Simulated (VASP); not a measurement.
Method: LDA (Ceperley-Alder, Perdew-Zunger), VASP's LDA PAW potentials (set 64) (plane waves; VASP).

A VASP calculation is set up with these files.

### KPOINTS
```
Regular mesh
0
Gamma
 9 9 5
```

### INCAR
```
SYSTEM = CdS
NELM = 100
IBRION = 8   # DFPT with symmetry
NSW = 1   # most ionic steps
EDIFF = 1E-8
PREC = Accurate
LEPSILON = .TRUE.
LASPH = .TRUE.   # aspherical one-centre terms
LREAL = .FALSE.   # projection in real space or not
SIGMA = 0.01   # width (eV)
LCHARG = .FALSE.
ALGO = Normal   # blocked Davidson
LMAXMIX = 4
LWAVE = .FALSE.
ISMEAR = 0   # Gaussian
ENCUT = 400
```

POSCAR:
```
CdS
4.0820160
  0.5000000610  -0.8660254691   0.0000000000
  0.5000000610   0.8660254691   0.0000000000
  0.0000000000   0.0000000000   1.6244815508
Cd S
2 2
Direct
  0.6666670000   0.3333330000   0.5000153155
  0.3333330000   0.6666670000   0.0000153155
  0.6666670000   0.3333330000   0.8769846845
  0.3333330000   0.6666670000   0.3769846845
```

POTCAR, in this order: Cd S (LDA.64 set). Program: vasp_std.

Output

File OUTCAR:
```
 ion  position               nearest neighbor table
   1  0.667  0.333  0.500-   4 2.49   4 2.49   4 2.49   3 2.50
   2  0.333  0.667  0.000-   3 2.49   3 2.49   3 2.49   4 2.50
   3  0.667  0.333  0.877-   2 2.49   2 2.49   2 2.49   1 2.50
   4  0.333  0.667  0.377-   1 2.49   1 2.49   1 2.49   2 2.50
  LATTYP: Found a hexagonal cell.
 ALAT       =     4.0820163552
 C/A-ratio  =     1.6244814095
 Subroutine PRICEL returns:
 Original cell was already a primitive cell.
 Subroutine GETGRP returns: Found 12 space group operations
The static configuration has the point symmetry C_3v.
 The point group associated with its full space group is C_6v.
The dynamic configuration has the point symmetry C_3v.
 Subroutine INISYM returns: Found 12 space group operations
 Subroutine IBZKPT returns following result:
 Found     36 irreducible k-points:

 Following reciprocal coordinates:
            Coordinates               Weight
  0.000000  0.000000  0.000000      1.000000
  0.111111 -0.000000  0.000000      6.000000
  0.222222  0.000000  0.000000      6.000000
  0.333333 -0.000000  0.000000      6.000000
  0.444444  0.000000  0.000000      6.000000
  0.111111  0.111111  0.000000      6.000000
  0.222222  0.111111  0.000000     12.000000
  0.333333  0.111111  0.000000     12.000000
  0.444444  0.111111  0.000000      6.000000
  0.222222  0.222222  0.000000      6.000000
  0.333333  0.222222  0.000000     12.000000
  0.333333  0.333333  0.000000      2.000000
  0.000000  0.000000  0.200000      2.000000
  0.111111 -0.000000  0.200000     12.000000
  0.222222  0.000000  0.200000     12.000000
  0.333333 -0.000000  0.200000     12.000000
  0.444444  0.000000  0.200000     12.000000
  0.111111  0.111111  0.200000     12.000000
  0.222222  0.111111  0.200000     24.000000
  0.333333  0.111111  0.200000     24.000000
...
```

OUTCAR:
```


 HEAD OF MICROSCOPIC STATIC DIELECTRIC TENSOR (INDEPENDENT PARTICLE, excluding Hartree and local field effects)
 ------------------------------------------------------
           7.084440     0.000000     0.000000
           0.000000     7.084440     0.000000
           0.000000     0.000000     7.118596
 ------------------------------------------------------

 MACROSCOPIC STATIC DIELECTRIC TENSOR (including local field effects in DFT)
 ------------------------------------------------------
           6.613234     0.000000     0.000000
           0.000000     6.613233     0.000000
           0.000000     0.000000     6.676468
 ------------------------------------------------------

 PIEZOELECTRIC TENSOR (including local field effects)  for field in x, y, z        (e  Angst)
          XX          YY          ZZ          XY          YZ          ZX
  --------------------------------------------------------------------------------
  x     0.00000     0.00000     0.00000     0.00000     0.00000     2.01456
  y    -0.00000     0.00000     0.00000     0.00000     2.01456     0.00000
  z     1.95601     1.95601    -4.05704     0.00000     0.00000     0.00000

 PIEZOELECTRIC TENSOR (including local field effects)  for field in x, y, z        (C/m^2)
          XX          YY          ZZ          XY          YZ          ZX
  --------------------------------------------------------------------------------
  x     0.00000     0.00000     0.00000     0.00000     0.00000     0.33730
  y    -0.00000     0.00000     0.00000     0.00000     0.33730     0.00000
  z     0.32750     0.32750    -0.67928     0.00000     0.00000     0.00000

 BORN EFFECTIVE CHARGES (including local field effects) (in |e|, cummulative output)
 ---------------------------------------------------------------------------------
 ion    1
    1     2.08467     0.00000     0.00000
    2     0.00000     2.08467     0.00000
    3     0.00000     0.00000     2.17584
 ion    2
    1     2.08467    -0.00000    -0.00000
    2     0.00000     2.08467     0.00000
    3     0.00000     0.00000     2.17584
 ion    3
    1    -2.08467     0.00000     0.00000
    2     0.00000    -2.08467     0.00000
    3     0.00000    -0.00000    -2.17584
 ion    4
    1    -2.08467     0.00000    -0.00000
    2     0.00000    -2.08467     0.00000
    3     0.00000     0.00000    -2.17584

   1 f  =    9.257645 THz    58.167501 2PiTHz  308.801810 cm-1    38.286528 meV

   2 f  =    7.935171 THz    49.858148 2PiTHz  264.688802 cm-1    32.817214 meV

   3 f  =    7.935170 THz    49.858145 2PiTHz  264.688790 cm-1    32.817213 meV

   4 f  =    7.542973 THz    47.393898 2PiTHz  251.606503 cm-1    31.195217 meV

   5 f  =    7.542973 THz    47.393896 2PiTHz  251.606491 cm-1    31.195215 meV

   6 f  =    7.289960 THz    45.804171 2PiTHz  243.166897 cm-1    30.148839 meV

   7 f  =    4.112449 THz    25.839280 2PiTHz  137.176535 cm-1    17.007715 meV

   8 f  =    1.269918 THz     7.979128 2PiTHz   42.359896 cm-1     5.251955 meV

   9 f  =    1.269918 THz     7.979128 2PiTHz   42.359894 cm-1     5.251955 meV

  10 f/i=    0.000943 THz     0.005927 2PiTHz    0.031464 cm-1     0.003901 meV

  11 f/i=    0.004539 THz     0.028521 2PiTHz    0.151412 cm-1     0.018773 meV

  12 f/i=    0.004539 THz     0.028521 2PiTHz    0.151412 cm-1     0.018773 meV

 MACROSCOPIC STATIC DIELECTRIC TENSOR IONIC CONTRIBUTION
 ------------------------------------------------------
           2.827573     0.000000    -0.000000
           0.000000     2.827572     0.000000
          -0.000000     0.000000     3.301045
 ------------------------------------------------------

 ELASTIC MODULI CONTR FROM IONIC RELAXATION (kBar)
 Direction    XX          YY          ZZ          XY          YZ          ZX
 --------------------------------------------------------------------------------
 XX        -391.3961    152.0888    234.0530      0.0000     -0.0000      0.0000
 YY         152.0888   -391.3960    234.0530     -0.0000     -0.0000     -0.0000
 ZZ         234.0530    234.0530   -457.8283     -0.0000      0.0000     -0.0000
 XY           0.0000     -0.0000     -0.0000   -271.7424     -0.0000     -0.0000
 YZ           0.0000     -0.0000      0.0000     -0.0000   -108.6913     -0.0000
 ZX           0.0000     -0.0000     -0.0000      0.0000     -0.0000   -116.1397
 --------------------------------------------------------------------------------

 PIEZOELECTRIC TENSOR IONIC CONTR  for field in x, y, z        (C/m^2)
          XX          YY          ZZ          XY          YZ          ZX
  --------------------------------------------------------------------------------
  x     0.00000    -0.00000    -0.00000     0.00000    -0.00000    -0.53922
  y     0.00000     0.00000     0.00000    -0.00000    -0.52165    -0.00000
  z    -0.59137    -0.59137     1.15678     0.00000    -0.00000     0.00000
```
(Selected blocks of OUTCAR.)

The dielectric response may not be converged in the k-mesh; for small gaps it tends to come out too large. By the hexagonal symmetry, the YZ and ZX shear terms of the ionic elastic and piezoelectric parts should be equal in size. Their differences here (-108.7 against -116.1 kBar, -0.522 against -0.539 C/m^2) are numerical error, not anisotropy of the crystal.

The compound is CdS in the wurtzite structure. It was relaxed first.
